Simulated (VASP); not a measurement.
Computed with PBE GGA with D3 dispersion (Becke-Johnson damping), VASP's PBE PAW potentials (set 64) (plane waves; VASP 6.6.1).

Input for VASP

**KPOINTS**
```
Automatic mesh
0
Gamma
4 4 1
0 0 0
```

INCAR:
```
# general
SYSTEM  = WSe2 on Co
PREC    = Normal
ENCUT   = 350   # plane-wave cut-off (eV)
LREAL   = Auto   # projection in real space or not
LASPH   = .TRUE.   # aspherical one-centre terms
SYMPREC = 1E-4

# electronic loop
EDIFF   = 1E-6
NELM    = 100
NELMIN  = 4
ALGO    = Normal   # blocked Davidson
LMAXMIX = 6

# smearing
ISMEAR  = 1
SIGMA   = 0.1

# functional
GGA     = PE   # PBE
IVDW    = 12

# spin
ISPIN   = 2
MAGMOM  = 1.7 1.7 1.7 1.7 1.7 1.7 1.7 1.7 1.7 1.7 1.7 1.7 1.7 1.7 1.7 1.7 1.7 1.7 1.7 1.7 1.7 1.7 1.7 1.7 1.7 1.7 1.7 1.7 0.0 0.0 0.0 0.0 0.0 0.0 0.0 0.0 0.0 0.0 0.0 0.0

# output
LWAVE   = .FALSE.
LCHARG  = .FALSE.
LORBIT  = 11   # lm-projected
LVHAR   = .TRUE.

# other
LDIPOL  = .TRUE.
IDIPOL  = 3
DIPOL   = 0.5 0.5 0.5
```

### POSCAR
```
WSe2 on Co
1
    6.5600000000     0.0000000000     0.0000000000
   -3.2800000000     5.6811260000     0.0000000000
    0.0000000000     0.0000000000    27.3486800000
Co W Se
28 4 8
Direct
  0.2379103774   0.0475867907   0.2790612739
  0.2367155302   0.0458509116   0.4239339321
  0.1910417658   0.2385283061   0.3496115510
  0.1941287091   0.2372871653   0.4949242704
  0.3807458030   0.4761627906   0.2791175074
  0.3811532818   0.4791083358   0.4256024074
  0.3333330000   0.6666670000   0.3494503621
  0.3333330000   0.6666670000   0.5007742597
  0.5238372094   0.9045830125   0.2791175074
  0.5208916642   0.9020449460   0.4256024074
  0.4763533828   0.0951786306   0.3496519298
  0.4716002913   0.0979139021   0.4946042126
  0.6666670000   0.3333330000   0.2790446173
  0.6666670000   0.3333330000   0.4237070486
  0.6188252478   0.5236466172   0.3496519298
  0.6263136108   0.5283997087   0.4946042126
  0.8096764132   0.7620896226   0.2790612739
  0.8091353814   0.7632844698   0.4239339321
  0.7614716939   0.9525134597   0.3496115510
  0.7627128347   0.9568415438   0.4949242704
  0.9524132093   0.1903235868   0.2790612739
  0.9541490884   0.1908646186   0.4239339321
  0.9048213694   0.3811747522   0.3496519298
  0.9020860979   0.3736863892   0.4946042126
  0.0954169875   0.6192541970   0.2791175074
  0.0979550540   0.6188467182   0.4256024074
  0.0474865403   0.8089582342   0.3496115510
  0.0431584562   0.8058712909   0.4949242704
  0.5003229171   0.5010067198   0.6619273652
  0.4989932802   0.9993161973   0.6619273652
  0.0006838027   0.4996770829   0.6619273652
  0.0000000000   0.0000000000   0.6623697707
  0.3333330000   0.6666670000   0.7225243726
  0.3333330000   0.6666670000   0.5987918721
  0.3339992557   0.1672996448   0.7226858069
  0.3327149983   0.1675248289   0.5997969756
  0.8332993891   0.6660007443   0.7226858069
  0.8348088305   0.6672850017   0.5997969756
  0.8327003552   0.1667006109   0.7226858069
  0.8324751711   0.1651911695   0.5997969756
```

POTCAR, in this order: Co W Se (PBE.64 set). Program: vasp_std. Read from the step before: WAVECAR.

What VASP printed:

**OSZICAR**
```
       N       E                     dE             d eps       ncg     rms          rms(c)
DAV:   1    -0.274531104405E+03   -0.27453E+03   -0.14430E-03  5646   0.322E-01    0.292E-01
DAV:   2    -0.274691794753E+03   -0.16069E+00   -0.31615E-01  5120   0.536E+00    0.475E+00
DAV:   3    -0.274526573751E+03    0.16522E+00   -0.25466E-01  5008   0.469E+00    0.230E-01
DAV:   4    -0.274530134292E+03   -0.35605E-02   -0.22300E-03  4658   0.373E-01    0.177E-01
DAV:   5    -0.274530398905E+03   -0.26461E-03   -0.60225E-04  4320   0.243E-01    0.124E-01
DAV:   6    -0.274530392856E+03    0.60488E-05   -0.28120E-04  3946   0.145E-01    0.582E-02
DAV:   7    -0.274530375803E+03    0.17053E-04   -0.57365E-05  3920   0.644E-02    0.154E-02
DAV:   8    -0.274530377575E+03   -0.17713E-05   -0.15257E-05  4092   0.268E-02    0.128E-02
DAV:   9    -0.274530377423E+03    0.15158E-06   -0.45215E-06  3238   0.171E-02
   1 F= -.28916750E+03 E0= -.28916888E+03  d E =0.414574E-02  mag=    47.1833
```

OUTCAR:
```
------------------------ aborting loop because EDIFF is reached ----------------------------------------
 Edisp (eV)  -14.63712
  FORCE on cell =-STRESS in cart. coord.  units (eV):
  Direction    XX          YY          ZZ          XY          YZ          ZX
  --------------------------------------------------------------------------------------
  Total     -12.27425   -12.27425    -5.57150    -0.00003    -0.00000     0.00000
  in kB     -19.29439   -19.29438    -8.75807    -0.00004    -0.00000     0.00000
  external pressure =      -15.78 kB  Pullay stress =        0.00 kB
  volume of cell :     1019.24
      direct lattice vectors                 reciprocal lattice vectors
     6.560000000  0.000000000  0.000000000     0.152439024  0.088010722  0.000000000
    -3.280000000  5.681126000  0.000000000     0.000000000  0.176021444  0.000000000
     0.000000000  0.000000000 27.348680000     0.000000000  0.000000000  0.036564836
 POSITION                                       TOTAL-FORCE (eV/Angst)
 -----------------------------------------------------------------------------------
      1.40461      0.27035      7.63196         0.008980     -0.001935     -0.073700
      1.40246      0.26048     11.59403        -0.000752      0.044725      0.075327
      0.47086      1.35511      9.56141         0.015089      0.027574      0.101686
      0.49518      1.34806     13.53553        -0.106730     -0.004920      0.210037
      0.93588      2.70514      7.63350         0.004029      0.001279     -0.098363
      0.92889      2.72187     11.63966         0.024237     -0.038727      0.032814
     -0.00000      3.78742      9.55701        -0.000000      0.000000      0.155645
     -0.00000      3.78742     13.69551         0.000000      0.000000      0.030634
      0.46934      5.13905      7.63350        -0.003122      0.002850     -0.098363
      0.45834      5.12463     11.63966         0.021420      0.040353      0.032814
      2.81269      0.54072      9.56252         0.020302     -0.034472      0.093403
      2.77254      0.55626     13.52677         0.100146     -0.020211      0.238650
      3.28000      1.89371      7.63150         0.000000      0.000000     -0.069977
      3.28000      1.89371     11.58783        -0.000000      0.000000      0.111796
      2.34193      2.97490      9.56252        -0.040004     -0.000346      0.093403
      2.37547      3.00191     13.52677        -0.067576     -0.076623      0.238650
      2.81182      4.32953      7.63196        -0.006166     -0.006810     -0.073700
      2.80436      4.33632     11.59403         0.039109     -0.021711      0.075327
      1.87101      5.41135      9.56141        -0.031424     -0.000719      0.101686
      1.86496      5.43594     13.53553         0.057626     -0.089971      0.210037
      5.62357      1.08125      7.63196        -0.002815      0.008745     -0.073700
      5.63318      1.08433     11.59403        -0.038357     -0.023013      0.075327
      4.68537      2.16550      9.56252         0.019702      0.034818      0.093403
      4.69199      2.12296     13.52677        -0.032570      0.096834      0.238650
     -1.40522      3.51806      7.63350        -0.000907     -0.004129     -0.098363
     -1.38723      3.51575     11.63966        -0.045657     -0.001626      0.032814
     -2.34187      4.59579      9.56141         0.016335     -0.026854      0.101686
     -2.36014      4.57826     13.53553         0.049105      0.094891      0.210037
      1.63882      2.84628     18.10284         0.004670     -0.030859     -0.703151
     -0.00436      5.67724     18.10284         0.024390      0.019474     -0.703151
     -1.63446      2.83873     18.10284        -0.029060      0.011385     -0.703151
      0.00000      0.00000     18.11494         0.000000      0.000000     -0.735580
     -0.00000      3.78742     19.76009        -0.000000      0.000000      0.416565
     -0.00000      3.78742     16.37617         0.000000      0.000000     -0.102662
      1.64229      0.95045     19.76450         0.003603      0.019830      0.408168
      1.63313      0.95173     16.40366         0.011553     -0.017747     -0.220345
      3.28196      3.78363     19.76450         0.015372     -0.013035      0.408168
      3.28765      3.79093     16.40366        -0.021146     -0.001132     -0.220345
      4.91574      0.94705     19.76450        -0.018975     -0.006795      0.408168
      4.91921      0.93847     16.40366         0.009593      0.018879     -0.220345
 -----------------------------------------------------------------------------------
    total drift:                                0.009523     -0.005362     -0.138164
  FREE ENERGIE OF THE ION-ELECTRON SYSTEM (eV)
  ---------------------------------------------------
  free  energy   TOTEN  =      -289.1675013701 eV

  energy  without entropy=     -289.1716471074  energy(sigma->0) =     -289.16888328

 total charge

# of ion       s       p       d       tot
------------------------------------------
    1        0.494   0.426   7.243   8.164
    2        0.499   0.545   7.273   8.317
    3        0.498   0.543   7.272   8.312
    4        0.491   0.435   7.261   8.187
    5        0.495   0.427   7.245   8.167
    6        0.493   0.537   7.261   8.291
    7        0.497   0.541   7.270   8.308
    8        0.460   0.426   7.246   8.131
    9        0.495   0.427   7.245   8.167
   10        0.493   0.537   7.261   8.291
   11        0.499   0.543   7.272   8.314
   12        0.493   0.436   7.262   8.191
   13        0.494   0.425   7.242   8.161
   14        0.495   0.539   7.270   8.305
   15        0.499   0.543   7.272   8.314
   16        0.493   0.436   7.262   8.191
   17        0.494   0.426   7.243   8.164
   18        0.499   0.545   7.273   8.317
   19        0.498   0.543   7.272   8.312
   20        0.491   0.435   7.261   8.187
   21        0.494   0.426   7.243   8.164
   22        0.499   0.545   7.273   8.317
   23        0.499   0.543   7.272   8.314
   24        0.493   0.436   7.262   8.191
   25        0.495   0.427   7.245   8.167
   26        0.493   0.537   7.261   8.291
   27        0.498   0.543   7.272   8.312
   28        0.491   0.435   7.261   8.187
   29        0.534   0.617   4.217   5.368
   30        0.534   0.617   4.217   5.368
   31        0.534   0.617   4.217   5.368
   32        0.536   0.620   4.219   5.374
   33        1.474   2.362   0.073   3.909
   34        1.472   2.318   0.079   3.869
   35        1.474   2.360   0.072   3.906
   36        1.479   2.319   0.076   3.874
   37        1.474   2.360   0.072   3.906
   38        1.479   2.319   0.076   3.874
   39        1.474   2.360   0.072   3.906
   40        1.479   2.319   0.076   3.874
--------------------------------------------------
tot         27.779  34.794 220.759 283.332

...
```
(Selected blocks of OUTCAR.)

This is a single-point run: the electronic loop converged, but the atoms were held fixed and are not relaxed, with forces up to 0.74 eV/Å.  The moments were started parallel, and other spin orders were not tried in this run.

The cell is a stack of two materials on one in-plane lattice, with the cobalt slab slightly strained to fit WSe2.
